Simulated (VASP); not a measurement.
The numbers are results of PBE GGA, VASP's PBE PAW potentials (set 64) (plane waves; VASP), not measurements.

VASP input:

### INCAR
```
ALGO=Normal
EDIFF=1E-6
ENCUT=520
GGA=PE
ISIF=2
ISMEAR=1
LASPH=.TRUE.
LCHARG=.FALSE.
LMAXMIX=4
LREAL=.FALSE.
LWAVE=.FALSE.
NELM=100
PREC=Accurate
SIGMA=0.1
SYSTEM=BaF2
```

### KPOINTS
```
Automatic
0
G
  6 6 6
0 0 0
```

File POSCAR:
```
BaF2
4.3655340
  0.0000000000   0.7114295754   0.7027575550
  0.7255918749   0.0000000000   0.7027575550
  0.7255918749   0.7114295754   0.0000000000
Ba F
1 2
Cart
  0.0000000000   0.0000000000   0.0000000000
  0.3627959375   0.3557147877   0.3513787775
  1.0978176044   1.0671443631   1.0541363325
```

POTCAR, in this order: Ba_sv F (PBE.64 set). Program: vasp_std.

### Question
Estimate the energy per atom (σ→0), pressure, largest force.

### Answer

energy per atom (σ→0): -5.704 eV/atom
pressure: 1.54 GPa
largest force: 0.00231 Ha/bohr

File OSZICAR:
```
...
DAV:   7    -0.170798777344E+02    0.14856E-02   -0.37447E-01  2720   0.556E+00    0.218E+00
DAV:   8    -0.170977296324E+02   -0.17852E-01   -0.58472E-02  2480   0.293E+00    0.287E-01
DAV:   9    -0.171060741527E+02   -0.83445E-02   -0.15566E-02  2664   0.903E-01    0.149E-01
DAV:  10    -0.171086396039E+02   -0.25655E-02   -0.39781E-03  2208   0.464E-01    0.435E-02
DAV:  11    -0.171086342688E+02    0.53351E-05   -0.41495E-04  2968   0.160E-01    0.226E-02
DAV:  12    -0.171086494032E+02   -0.15134E-04   -0.83607E-05  2176   0.686E-02    0.273E-03
DAV:  13    -0.171086499615E+02   -0.55824E-06   -0.18373E-06  2712   0.101E-02
   1 F= -.17108650E+02 E0= -.17111310E+02  d E =0.797909E-02
```

The compound is BaF2 in the fluorite structure. The cell is strained away from cubic and was not relaxed, and atoms are displaced from their ideal sites. The run is one of a series of settings (ISMEAR = 1, SIGMA = 0.1 against the base run), some of them coarse on purpose.
